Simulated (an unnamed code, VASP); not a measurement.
# TlGe: VASP beside the unnamed code

Aim: how closely do two programs agree when they are given the same cell, functional and k mesh? The cell is invented: As first built, before any earlier steps moved the atoms (in the runner's words): it takes the TlC structure with some of its atoms replaced by other elements, volume scaled by an estimate. It may not be a known or stable phase. The cell is taken from a series of VASP runs on this material, whose earlier steps may have relaxed, scaled or displaced it; both programs get it as it stands.

Method: plane waves, with VASP 6.6.1 beside it; band structure at r2SCAN, in the unnamed code.

## Step 1: Starting point

Symmetry: Pm-3m, No. 221, cubic system. The conventional cell has a = 3.641 Å, b = 3.641 Å, c = 3.641 Å, α = 90.00°, β = 90.00°, γ = 90.00°. Nearest to Tl lie 8 Ge at 3.15 Å. Ge has 8 Tl at 3.15 Å nearest. As first built, before any earlier steps moved the atoms (in the runner's words): sites of the TlC structure (space group 221) filled with other elements, volume scaled by an estimate. Farther neighbours are not listed.

Structure file:

```
Tl Ge
1.0
     3.64133    0.00000    0.00000
     0.00000    3.64133    0.00000
     0.00000    0.00000    3.64133
Tl Ge
1 1
Direct
  0.00000 0.00000 0.00000
  0.50000 0.50000 0.50000
```

## Step 2: VASP: band structure, r2SCAN

A single point gives forces, pressure and levels at one fixed geometry, so differences don't come from the geometry; what else differs is listed under the comparison.

Lines of VASP's logs that name or quote its potential files are left out.

File INCAR:

```
SYSTEM = TlGe
PREC = Accurate
ENCUT = 410
EDIFF = 1E-06
NELM = 100
ISMEAR = 0
SIGMA = 0.05
LREAL = .FALSE.
ALGO = Normal
METAGGA = R2SCAN
LASPH = .TRUE.
NBANDS = 25
LORBIT = 11
LWAVE = .FALSE.
LCHARG = .FALSE.
```

File POSCAR:

```
TlGe
1.0
    3.6413324841      0.0000000000      0.0000000000
    0.0000000000      3.6413324841      0.0000000000
    0.0000000000      0.0000000000      3.6413324841
Tl Ge
1 1
Direct
    0.0000000000      0.0000000000      0.0000000000
    0.5000000000      0.5000000000      0.5000000000
```

File KPOINTS:

```
Automatic mesh
0
Gamma
6 6 6
0 0 0
```

File KPOINTS_OPT:

```
Line mode
16
Line-mode
Reciprocal
  0.00000000   0.00000000   0.00000000 GAMMA
  0.00000000   0.50000000   0.00000000 X

  0.00000000   0.50000000   0.00000000 X
  0.50000000   0.50000000   0.00000000 M

  0.50000000   0.50000000   0.00000000 M
  0.00000000   0.00000000   0.00000000 GAMMA

  0.00000000   0.00000000   0.00000000 GAMMA
  0.50000000   0.50000000   0.50000000 R

  0.50000000   0.50000000   0.50000000 R
  0.00000000   0.50000000   0.00000000 X

  0.50000000   0.50000000   0.00000000 M
  0.50000000   0.50000000   0.50000000 R
```

Potentials, in the order of the species: Tl_d and Ge_d (PBE family, release 64).

Run with:

```sh
$ mpirun -np 1 vasp_std
```

Numbers of over 12 decimals in the logs are rounded to 6 here.

The log of the run:

```text
[banner, memory and clock lines left out]
running    1 mpi-ranks, on    1 nodes
 distrk:  each k-point on    1 cores,    1 groups
 distr:  one band on    1 cores,    1 groups

 POSCAR found type information on POSCAR TlGe
 POSCAR found :  2 types and       2 ions
|                                                                             |
|               ----> ADVICE to this user running VASP <----                  |
|                                                                             |
|     You enforced a specific xc type in the INCAR file but a different       |
|     [... a line on the potential file left out ...]
|     I HOPE YOU KNOW WHAT YOU ARE DOING!                                     |
|                                                                             |

 LDA part: xc-table for (None), standard interpolation
 POSCAR, INCAR and KPOINTS ok, starting setup
 FFT: planning ... GRIDC
 FFT: planning ... GRID_SOFT
 FFT: planning ... GRID
 WAVECAR not read
 entering main loop
       N       E                     dE             d eps       ncg     rms          rms(c)
DAV:   1     0.101415052063E+03    0.10142E+03   -0.11567E+04  1235   0.200E+03
DAV:   2    -0.523979199888E+02   -0.15381E+03   -0.14628E+03  1064   0.465E+02
DAV:   3    -0.707972429842E+02   -0.18399E+02   -0.18237E+02  1119   0.918E+01
DAV:   4    -0.712802712031E+02   -0.48303E+00   -0.48276E+00  1204   0.148E+01
DAV:   5    -0.712889310239E+02   -0.86598E-02   -0.86594E-02  1217   0.223E+00    0.367E+00
DAV:   6    -0.660902457827E+02    0.51987E+01   -0.13310E+00  1109   0.103E+01    0.380E+00
DAV:   7    -0.660845719598E+02    0.56738E-02   -0.25705E-02  1298   0.136E+00    0.258E+00
DAV:   8    -0.660859746948E+02   -0.14027E-02   -0.21367E-02  1279   0.131E+00    0.317E-01
DAV:   9    -0.660853535776E+02    0.62112E-03   -0.13515E-03  1291   0.383E-01    0.756E-02
DAV:  10    -0.660853676799E+02   -0.14102E-04   -0.78995E-04  1346   0.304E-01    0.505E-02
DAV:  11    -0.660853463905E+02    0.21289E-04   -0.79850E-05  1323   0.932E-02    0.964E-03
DAV:  12    -0.660853481000E+02   -0.17095E-05   -0.73830E-06  1173   0.189E-02    0.232E-03
DAV:  13    -0.660853479858E+02    0.11412E-06   -0.63316E-07   707   0.955E-03
   1 F= -.66085348E+02 E0= -.66084120E+02  d E =-.245554E-02
 Start KPOINTS_OPT (optional k-point list driver)
k-point batch [1-20\96]
       N       E                     dE             ncg
DAV:   1    -0.126866202799E+04   -0.85670E+04     1226
DAV:   2    -0.430180914824E+04   -0.30331E+04     1009
DAV:   3    -0.467208899201E+04   -0.37028E+03     1208
DAV:   4    -0.468194098516E+04   -0.98520E+01     1146
DAV:   5    -0.468212151900E+04   -0.18053E+00     1276
DAV:   6    -0.468212758432E+04   -0.60653E-02     1178
DAV:   7    -0.468212787143E+04   -0.28711E-03     1300
DAV:   8    -0.468212788167E+04   -0.10243E-04     1143
DAV:   9    -0.468212788215E+04   -0.47822E-06      818
[...]
k-point batch [81-96\96]
       N       E                     dE             ncg
DAV:   1     0.160136759036E+04   -0.16109E+05      989
DAV:   2    -0.844155281161E+03   -0.24455E+04      817
DAV:   3    -0.112831745924E+04   -0.28416E+03     1004
DAV:   4    -0.113552573787E+04   -0.72083E+01     1056
DAV:   5    -0.113566099038E+04   -0.13525E+00      998
DAV:   6    -0.113566603372E+04   -0.50433E-02     1031
DAV:   7    -0.113566628652E+04   -0.25279E-03     1071
DAV:   8    -0.113566629689E+04   -0.10377E-04      965
DAV:   9    -0.113566629738E+04   -0.48870E-06      719
```

From OUTCAR (step 2):

```text
ion  position               nearest neighbor table
   1  0.000  0.000  0.000-   2 3.15   2 3.15   2 3.15   2 3.15   2 3.15   2 3.15   2 3.15   2 3.15

  LATTYP: Found a simple cubic cell.
 ALAT       =     3.6413324841

 Subroutine GETGRP returns: Found 48 space group operations
 (whereof 48 operations were pure point group operations)

The static configuration has the point symmetry O_h .

 Found     20 irreducible k-points:

   k-points           NKPTS =     20   k-points in BZ     NKDIM =     20   number of bands    NBANDS=     25

   dimension x,y,z NGX =    24 NGY =   24 NGZ =   24
   dimension x,y,z NGXF=    48 NGYF=   48 NGZF=   48

   ENCUT  =  410.0 eV  30.13 Ry    5.49 a.u.   6.01  6.01  6.01*2*pi/ulx,y,z

   NELECT =      27.0000    total number of electrons

 k-points in reciprocal lattice and weights: Automatic mesh
   0.00000000  0.00000000  0.00000000       0.005
   0.16666667  0.00000000  0.00000000       0.028
   0.33333333  0.00000000  0.00000000       0.028
   0.50000000  0.00000000  0.00000000       0.014
   0.16666667  0.16666667  0.00000000       0.056
   0.33333333  0.16666667  0.00000000       0.111
   0.50000000  0.16666667  0.00000000       0.056
   0.33333333  0.33333333  0.00000000       0.056
   0.50000000  0.33333333  0.00000000       0.056
[...]
0.50000000  0.50000000  0.33333333       0.028
   0.50000000  0.50000000  0.50000000       0.005

 average (electrostatic) potential at core
       1 -89.2043       2 -78.0506

 E-fermi :   6.4153

 k-point     1 :       0.0000    0.0000    0.0000
  band No.  band energies     occupation
    ...
      8      -5.5010      2.00000
      9      -5.4192      2.00000
     10      -5.4192      2.00000
     11      -5.4192      2.00000
     12       4.0042      2.00000
     13       6.5799      0.00000
     14       6.5799      0.00000
     15       6.5799      0.00000
     16      12.4582      0.00000
     17      12.4582      0.00000
    ...

 k-point     2 :       0.1667    0.0000    0.0000
  band No.  band energies     occupation
    ...
      8      -5.4584      2.00000
      9      -5.4584      2.00000
     10      -5.4164      2.00000
     11      -5.1578      2.00000
     12       2.5186      2.00000
     13       6.9701      0.00000
     14       6.9701      0.00000
     15       7.0731      0.00000
     16      12.6101      0.00000
     17      13.8531      0.00000
    ...

 k-point     3 :       0.3333    0.0000    0.0000
  band No.  band energies     occupation
    ...
      8      -5.5350      2.00000
      9      -5.5350      2.00000
     10      -5.4108      2.00000
     11      -4.1492      2.00000
     12       0.0871      2.00000
     13       8.0312      0.00000
     14       8.0312      0.00000
     15       8.0474      0.00000
     16      11.8907      0.00000
     17      13.0048      0.00000
    ...

  Total        0.3001509      0.3001509      0.3001509     -0.0000000      0.0000000     -0.0000000
  in kB        9.9602254      9.9602254      9.9602254     -0.0000000      0.0000000     -0.0000000
  external PRESSURE =       9.9602254 kB  Pullay stress =       0.0000000 kB

  energy-cutoff  :      410.00
  volume of cell :       48.28
      direct lattice vectors                 reciprocal lattice vectors
     3.641332484  0.000000000  0.000000000     0.274624744  0.000000000  0.000000000
     0.000000000  3.641332484  0.000000000     0.000000000  0.274624744  0.000000000
     0.000000000  0.000000000  3.641332484     0.000000000  0.000000000  0.274624744

 POSITION                                       TOTAL-FORCE (eV/Angst)
 -----------------------------------------------------------------------------------
      0.00000      0.00000      0.00000         0.000000      0.000000      0.000000
      1.82067      1.82067      1.82067         0.000000      0.000000      0.000000
 -----------------------------------------------------------------------------------
    total drift:                                0.000000      0.000000     -0.000000

  FREE ENERGIE OF THE ION-ELECTRON SYSTEM (eV)
  ---------------------------------------------------
  free  energy   TOTEN  =       -66.0853479858 eV

  energy  without entropy=      -66.0828924487  energy(sigma->0) =      -66.08412022

 total charge
# of ion       s       p       d       tot
------------------------------------------
    1        1.151   0.425   9.646  11.222
    2        1.277   0.880   9.981  12.138
--------------------------------------------------
tot          2.428   1.305  19.627  23.360

[... 3 further parts left out ...]
```

The run ends at a pressure of 1.00 GPa.

## Step 3: unnamed code: band structure, r2SCAN

The unnamed code runs on its PAW soft_1 files.

The same cell, functional, mesh and smearing now go to the unnamed code, which takes its cutoff from its data sets.

File input.yaml:

```yaml
crystal:
  lattice:
    - [3.6413324841, 0.0, 0.0]
    - [0.0, 3.6413324841, 0.0]
    - [0.0, 0.0, 3.6413324841]
  atoms:
    - { symbol: Tl, position: [0.0, 0.0, 0.0] }
    - { symbol: Ge, position: [0.5, 0.5, 0.5] }
hamiltonian:
  xc: r2scan
  pseudopotentials: { kind: paw, paw: { folder: soft_1 } }
kpoints:
  mp_grid: { grid: [6, 6, 6] }
  band_path:
    path:
      - [0.0, 0.0, 0.0]
      - [0.0, 0.1, 0.0]
      - [0.0, 0.2, 0.0]
      - [0.0, 0.3, 0.0]
      - [0.0, 0.43333, 0.0]
      - [0.0, 0.5, 0.0]
      - [0.1, 0.5, 0.0]
      - [0.2, 0.5, 0.0]
      - [0.33333, 0.5, 0.0]
      - [0.43333, 0.5, 0.0]
      - [0.5, 0.5, 0.0]
      - [0.36667, 0.36667, 0.0]
      - [0.26667, 0.26667, 0.0]
      - [0.16667, 0.16667, 0.0]
      - [0.06667, 0.06667, 0.0]
      - [0.03333, 0.03333, 0.03333]
      - [0.13333, 0.13333, 0.13333]
      - [0.23333, 0.23333, 0.23333]
      - [0.33333, 0.33333, 0.33333]
      - [0.46667, 0.46667, 0.46667]
      - [0.46667, 0.5, 0.46667]
      - [0.36667, 0.5, 0.36667]
      - [0.23333, 0.5, 0.23333]
      - [0.13333, 0.5, 0.13333]
      - [0.03333, 0.5, 0.03333]
      - [0.5, 0.5, 0.03333]
      - [0.5, 0.5, 0.16667]
      - [0.5, 0.5, 0.26667]
      - [0.5, 0.5, 0.36667]
      - [0.5, 0.5, 0.5]
    npoints: 1
scf:
  occupations: { method: gaussian, width: 0.05 }
  n_extra_bands: 7
output:
  forces: true
  stress: true
  eigenvalues: true
```

Run with:

```sh
$ dft run input.yaml --threads 2 --pin off --max-ram 4608MiB --backend cpu --events-out ev --progress --plain --runs-dir out
```

The log of the run:

```text
scf.n_extra_bands = 7 over 14 filled bands (N_el = 27.0): the run solves 21 bands
Engine: dft, aarch64-unknown-linux-gnu
Pseudopotentials: kind: paw
Pseudopotential: Tl, paw, valence charge 13, recommended cutoff 500 eV (meta_gga), soft_1/Tl.paw
Pseudopotential: Ge, paw, valence charge 14, recommended cutoff 500 eV (meta_gga), soft_1/Ge.paw
Functional definition: r2SCAN
  parameter k0 = 0.174
  parameter k1 = 0.065
  parameter a1 = 4.9479
  exchange = r2scan_x(k0 = k0, k1 = k1, a1 = a1)
  correlation = r2scan_c
Crystal: 2 atoms, lattice volume = 48.282 Å³
Basis set: ecut = 500 eV, 1237 PW (Γ), exchange–correlation on 108×108×108 points (64 copies of the dense FFT grid, shifted against one another)
Bands: 21, of which v1, the nominal top of the filled ones, is band 14 counted from 1 (13 counted from 0)
Symmetry: 48 space group operations
Space group: Pm-3m (ITA 221), of the structure as read, at distance tolerance 3.6e-5 Å
k-points: 20 of 216
Non-local potential: Tl, projectors of the file, l = 0: 2, l = 1: 2, l = 2: 2, l = 3: 1
Non-local potential: Ge, projectors of the file, l = 0: 2, l = 1: 2, l = 2: 3, l = 3: 1
PAW form: soft (Blöchl's): semilocal exchange-correlation on the pseudo side does not see the compensation charge
PAW frozen core: Tl, regenerated for the run's functional (the file was generated under x = pbe(κ = 0.804, μ = 0.219515), c = pbe(β = 0.066725))
PAW frozen core: Ge, regenerated for the run's functional (the file was generated under x = pbe(κ = 0.804, μ = 0.219515), c = pbe(β = 0.066725))
PAW one-centre angular grid: Tl, 590 points (default); XC on 160 Gauss nodes
PAW one-centre angular grid: Ge, 590 points (default); XC on 160 Gauss nodes
Initial density: superposition of atomic densities (chi_scale 0.1, normalization cell, long waves kept (reshape's long-wave potential 0.00 eV rms))
Initial wavefunctions: pseudopotential atomic-orbital guess
Functional: x = r2scan, c = r2scan; τ floored in thin density (d = 2e-4 eV/Å³)
iter 1 solved again at ethr=8.41e-4 eV; its pass at ethr=3.10e-3 eV (dr2=2.27e-1 eV) is discarded
SCF iter   1: F=—  HF=-15762.456677 eV  |F-HF|=—  |Δ(HF+E_count)|=         —  Δρ=1.91e-2  dr2=2.28e-1  dr2_τ=2.54e-3  ethr=8.41e-4  ⟨swp⟩=1.4  Hψ=2760  notcnv=0
preconditioner: auto → Kerker (q_TF=auto, 2.476 Å⁻¹)  [metal: Δε(μ)=0.017 eV  Ē_g=22.113 eV  σ=0.050 eV  W_gap=0.19  n_scr=18 (ndim 8)  ℏωp=27.8 eV  f_vac=0.000  D(μ)=3.80/eV (n_scr^D=32)]
SCF iter   2: F=—  HF=-15762.406079 eV  |F-HF|=—  |Δ(HF+E_count)|=   5.06e-2  Δρ=1.06e-2  dr2=7.26e-2  dr2_τ=4.19e-4  ethr=8.41e-4  ⟨swp⟩=2.0  Hψ=562  notcnv=0
preconditioner: auto → Resta (q_TF=auto, 2.476 Å⁻¹)  ε∞=2.6  [insulator: Δε(μ)=0.080 eV  Ē_g=22.255 eV  σ=0.050 eV  W_gap=0.70  n_scr=18 (ndim 8)  ℏωp=27.8 eV  f_vac=0.000  D(μ)=2.41/eV (n_scr^D=26)  ε∞_Penn≈2.6]
SCF iter   3: F=—  HF=-15762.386151 eV  |F-HF|=—  |Δ(HF+E_count)|=   1.99e-2  Δρ=2.55e-3  dr2=5.45e-3  dr2_τ=3.84e-5  ethr=2.69e-4  ⟨swp⟩=2.6  Hψ=873  notcnv=0  defer=1
SCF iter   4: F=—  HF=-15762.383999 eV  |F-HF|=—  |Δ(HF+E_count)|=   2.15e-3  Δρ=1.25e-3  dr2=5.83e-4  dr2_τ=9.32e-6  ethr=2.02e-5  ⟨swp⟩=2.0  Hψ=888  notcnv=0  defer=8
SCF iter   5: F=—  HF=-15762.384388 eV  |F-HF|=—  |Δ(HF+E_count)|=   3.90e-4  Δρ=1.77e-4  dr2=2.22e-5  dr2_τ=1.62e-6  ethr=2.16e-6  ⟨swp⟩=2.0  Hψ=746  notcnv=0  defer=11
SCF iter   6: F=—  HF=-15762.384377 eV  |F-HF|=—  |Δ(HF+E_count)|=   1.16e-5  Δρ=5.78e-5  dr2=1.87e-6  dr2_τ=1.05e-8  ethr=8.23e-8  ⟨swp⟩=2.0  Hψ=673  notcnv=0  defer=11
SCF iter   7: F=—  HF=-15762.384377 eV  |F-HF|=—  |Δ(HF+E_count)|=   7.82e-7  Δρ=1.93e-5  dr2=2.10e-7  dr2_τ=7.85e-9  ethr=6.91e-9  ⟨swp⟩=2.0  Hψ=651  notcnv=0  defer=11
SCF iter   8: F=-15762.384377 eV  HF=-15762.384377 eV  |F-HF|=8.06e-9  |Δ(HF+E_count)|=   3.71e-9  Δρ=4.14e-6  dr2=8.03e-9  dr2_τ=6.71e-11  ethr=3.70e-10  ⟨swp⟩=6.3  Hψ=1874  notcnv=0
SCF 1 converged in 8 iterations: F = -15762.384377 eV  dr2 = 8.03e-9
  greatest PAW one-centre occupation: 0.998 electrons in one spin orbital (limit 2), on the Ge atom at site 1 (counted from 0), in its partial waves of l = 2
NSCF: frozen V_eff on 30 k-points
SCF converged after 8 iterations
Free energy (F): -15762.384377 eV
Harris-Foulkes:  -15762.384377 eV  (|F-HF|=8.06e-9)
Internal energy: -15762.381935 eV  (E = F + TS)
E sigma→0 (E₀):  -15762.383156 eV
Entropy (-TS):   -0.002442 eV (-1.221 meV/atom)
Fermi energy:    10.483067 eV
--- Per-component energies (eV) ---
  E_band       = -126.616495
  E_kinetic    = 357.735609
  E_local      = -2819.056898  (includes V_loc(G=0)·N_el)
  E_nonlocal   = 529.074975
  E_hartree    = 1267.215966
  E_xc         = -239.528529
  E_vxc        = -202.568248  (∫ρ·V_xc dr)
  E_paw        = -12232.942024  (= ΣΔE_a)
  E_vpaw       = -539.490740  (= ΣTr[D̂ρ^β])
  E_aug_tail   = -0.000021  (compensation charges beyond the density's cutoff)
  E_vtau       = 13.253486  (kinetic-family band-sum trace: ∫τ·v_τ [+ j·A + Jᵃ·Aᵃ] dr)
  E_ewald      = -2624.834807
  E_core_change = -0.046207  (= ΣΔE_core)
  E_smearing   = -0.002442  (= −TS)
  E_closure    = 0.000000  (closes the sum)
  Σ components = -15762.384377   (vs F -15762.384377, Δ=0.00e0)
--- Forces (eV/Å), atoms counted from 1 ---
  atom   1  Tl    -0.00000000    -0.00000000     0.00000000
  atom   2  Ge     0.00000000     0.00000000    -0.00000000
  max |Σ_I F_I| component: 1.58e-30 eV/Å
--- Stress (GPa, compression-positive) ---
        1.260420      -0.000000       0.000000
       -0.000000       1.260420       0.000000
        0.000000       0.000000       1.260420
  P = ⅓ Tr σ = 1.2604 GPa (12.604 kbar)
--- Band table (eV; the first three rows and the last of 20) ---
  k-point 0: bands = [... 10 lower, -1.3902, 8.0809, 10.6451, 10.6451, 10.6451, 16.5053, 16.5053, 20.9095, ... 3 higher]
  k-point 1: bands = [... 10 lower, -1.0898, 6.5910, 11.0351, 11.0351, 11.1415, 16.6555, 17.9040, 19.5091, ... 3 higher]
  k-point 2: bands = [... 10 lower, -0.0815, 4.1568, 12.0955, 12.0955, 12.1177, 15.9621, 17.0450, 17.0910, ... 3 higher]
  k-point 19: bands = [... 10 lower, 3.6353, 6.8358, 9.6401, 9.6401, 9.6401, 10.6480, 10.6480, 10.6480, ... 3 higher]
```

Elapsed: 5.3 s, on 2 threads of Arm Neoverse N1, shared host; peak memory 0.38 GiB; 9.9 s of CPU time.

In the SCF lines HF is the Harris–Foulkes energy and dr2 the Hartree energy of the density residual, in eV; the loop may stop once dr2 is under the threshold and the program's other checks hold. Hψ counts applications of the Hamiltonian.

## Step 4: Differences

Known differences besides the potentials themselves: VASP keeps PBE cores, the unnamed code makes them for the functional; the cutoff is 500 eV in the unnamed code and 410 eV in VASP. Total energies have different zeros and are not compared.

The two programs side by side:

| quantity | unnamed code | VASP | difference |
| --- | --- | --- | --- |
| pressure (GPa) | 1.26 | 1.00 | +0.26 |

Levels from 3 eV below to 2 eV above the Fermi level differ by 4 meV r.m.s. and 9 meV at most; each VASP level is matched to the nearest of the unnamed code, which flatters the figure a little.

## Step 5: Outcome

| Item | Value |
| --- | --- |
| r.m.s. difference of levels near the Fermi level (band structure, r2SCAN) | 4.0 meV |

In words: The r.m.s. difference of levels near the Fermi level is 4.0 meV (band structure, r2SCAN), within the 80 meV picked in this series as the mark of a large difference. Such differences can come from data sets, numerical settings and the points named under the comparisons, not from the functional's error against experiment.

[Lines on the potential files, build, host, timing and source positions are cut from VASP's logs without a mark.]

[Logs are printed without paths, hosts, clocks, repeated set-up lines and the standing remarks that a program may print on its own settings, such as how far it seeks lower states.]

[Hosts, paths, dates, database ids (printed as entryN), source tags and the programs' standing remarks are cut or masked in the printed files.]
